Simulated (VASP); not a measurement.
Computed with PBEsol GGA, VASP's PBE PAW potentials (set 64) (plane waves; VASP 6.6.1).

A VASP calculation is set up with these files.

KPOINTS:
```
Automatic mesh
0
Gamma
5 5 4
0 0 0
```

INCAR:
```
! general
SYSTEM =SnO
PREC   =Accurate
ENCUT  =520
LREAL  =.FALSE.
LASPH  =.TRUE.   ! aspherical one-centre terms

! electronic loop
EDIFF  =1E-6   ! SCF stop (eV)
NELM   =100   ! most electronic steps
ALGO   =Normal   ! blocked Davidson
LMAXMIX=4

! smearing
ISMEAR =0
SIGMA  =0.05

! functional
GGA    =PS   ! PBEsol

! ions
IBRION =2   ! conjugate gradients
NSW    =60   ! most ionic steps
ISIF   =3
EDIFFG =-0.02   ! ionic stop

! output
LWAVE  =.FALSE.
LCHARG =.FALSE.
```

File POSCAR:
```
SnO
1
    3.8086401746     0.0000000000     0.0000000000
    0.0000000000     3.8086401746    -0.0000000000
    0.0000000000    -0.0000000000     4.7288495295
Sn O
2 2
Direct
  0.5000000000   0.0000000000   0.7559990603
  0.0000000000   0.5000000000   0.2440009397
  0.5000000000   0.5000000000   0.0000000000
  0.0000000000   0.0000000000   0.0000000000
```

POTCAR, in this order: Sn_d O (PBE.64 set). Program: vasp_std.

What VASP printed:

### OSZICAR
```
       N       E                     dE             d eps       ncg     rms          rms(c)
DAV:   1     0.403389905408E+03    0.40339E+03   -0.20578E+04   872   0.259E+03
DAV:   2     0.270048091776E+02   -0.37639E+03   -0.37054E+03   936   0.583E+02
DAV:   3    -0.254165803242E+02   -0.52421E+02   -0.51889E+02  1040   0.193E+02
DAV:   4    -0.273749976719E+02   -0.19584E+01   -0.19571E+01   944   0.417E+01
DAV:   5    -0.274336004752E+02   -0.58603E-01   -0.58578E-01  1184   0.726E+00    0.108E+01
DAV:   6    -0.242709428424E+02    0.31627E+01   -0.21428E+01  1448   0.503E+01    0.462E+00
DAV:   7    -0.242434238531E+02    0.27519E-01   -0.19842E+00   968   0.917E+00    0.248E+00
DAV:   8    -0.242342029282E+02    0.92209E-02   -0.56493E-01  1256   0.530E+00    0.103E+00
DAV:   9    -0.242098076798E+02    0.24395E-01   -0.16978E-01  1312   0.407E+00    0.235E-01
DAV:  10    -0.242116831093E+02   -0.18754E-02   -0.18100E-02  1264   0.127E+00    0.190E-01
DAV:  11    -0.242108257555E+02    0.85735E-03   -0.52200E-03  1328   0.708E-01    0.245E-02
DAV:  12    -0.242108904774E+02   -0.64722E-04   -0.61742E-04   928   0.154E-01    0.378E-02
DAV:  13    -0.242108777116E+02    0.12766E-04   -0.59288E-05  1336   0.788E-02    0.563E-03
DAV:  14    -0.242108778194E+02   -0.10777E-06   -0.41426E-06  1032   0.146E-02
   1 F= -.24210878E+02 E0= -.24210878E+02  d E =-.242109E+02
```

### OUTCAR
```
------------------------ aborting loop because EDIFF is reached ----------------------------------------
  FORCE on cell =-STRESS in cart. coord.  units (eV):
  Direction    XX          YY          ZZ          XY          YZ          ZX
  --------------------------------------------------------------------------------------
  Total        0.0308721      0.0308721      0.0593803      0.0000000      0.0000000      0.0000000
  in kB        0.7210775      0.7210775      1.3869409      0.0000000      0.0000000      0.0000000
  external PRESSURE =       0.9430320 kB  Pullay stress =       0.0000000 kB
  volume of cell :       68.60
      direct lattice vectors                 reciprocal lattice vectors
     3.808640175  0.000000000  0.000000000     0.262560902  0.000000000  0.000000000
     0.000000000  3.808640175  0.000000000     0.000000000  0.262560902  0.000000000
     0.000000000  0.000000000  4.728849529     0.000000000  0.000000000  0.211467925
 POSITION                                       TOTAL-FORCE (eV/Angst)
 -----------------------------------------------------------------------------------
      1.90432      0.00000      3.57501         0.000000     -0.000000      0.002022
      0.00000      1.90432      1.15384         0.000000      0.000000     -0.002022
      1.90432      1.90432      0.00000         0.000000      0.000000      0.000000
      0.00000      0.00000      0.00000         0.000000     -0.000000      0.000000
 -----------------------------------------------------------------------------------
    total drift:                                0.000000      0.000000      0.000000
  FREE ENERGIE OF THE ION-ELECTRON SYSTEM (eV)
  ---------------------------------------------------
  free  energy   TOTEN  =       -24.2108778194 eV

  energy  without entropy=      -24.2108777873  energy(sigma->0) =      -24.21087780

 reached required accuracy - stopping structural energy minimisation
```
(Selected blocks of OUTCAR.)

### OUTCAR
```
 val. band max:        7.2319194559   @ k =   0.0000   0.0000   0.0000

 cond. band min:       7.5553048198   @ k =   0.4000   0.4000   0.0000


 Fermi energy:         7.3884783253

 k-point     1 :       0.0000    0.0000    0.0000
  band No.  band energies     occupation
      1     -14.6728      2.00000
      2     -14.2366      2.00000
      3     -14.2366      2.00000
      4     -14.2246      2.00000
      5     -14.1856      2.00000
      6     -14.1824      2.00000
      7     -14.1230      2.00000
      8     -14.1220      2.00000
      9     -14.0990      2.00000
     10     -14.0990      2.00000
     11     -12.9273      2.00000
     12     -10.2111      2.00000
     13      -0.3810      2.00000
     14       0.3757      2.00000
     15       0.9210      2.00000
     16       0.9210      2.00000
     17       3.7687      2.00000
     18       4.0728      2.00000
     19       4.0728      2.00000
     20       7.2319      1.99999
     21       9.3836      0.00000
     22      11.7619      0.00000
     23      11.7619      0.00000
     24      11.8324      0.00000

 k-point     2 :       0.2000    0.0000    0.0000
  band No.  band energies     occupation
      1     -14.6509      2.00000
      2     -14.2723      2.00000
      3     -14.2284      2.00000
      4     -14.2250      2.00000
      5     -14.1961      2.00000
      6     -14.1872      2.00000
      7     -14.1669      2.00000
      8     -14.1317      2.00000
      9     -14.1094      2.00000
     10     -14.1004      2.00000
     11     -12.5915      2.00000
     12     -10.4171      2.00000
     13      -0.5534      2.00000
     14       0.4232      2.00000
     15       1.1622      2.00000
     16       1.1840      2.00000
     17       3.2596      2.00000
     18       3.7207      2.00000
     19       3.7694      2.00000
     20       7.0424      2.00000
     21      10.1080      0.00000
     22      10.3904      0.00000
     23      12.0161      0.00000
     24      12.3361      0.00000
...
```

Without a dispersion term in the relaxation, distances and binding between the weakly bound layers, chains or molecules are unreliable, and so is what depends on them. Unless said otherwise, spin-orbit coupling is left out, though it shifts the bands of the heavy elements here.

The compound is SnO in the litharge structure. Its conduction band minimum lies at M (0.5, 0.5, 0), which the 5×5×4 mesh misses, so the band edges printed here give too wide a gap. It was relaxed first. The start is the result of an earlier pass.
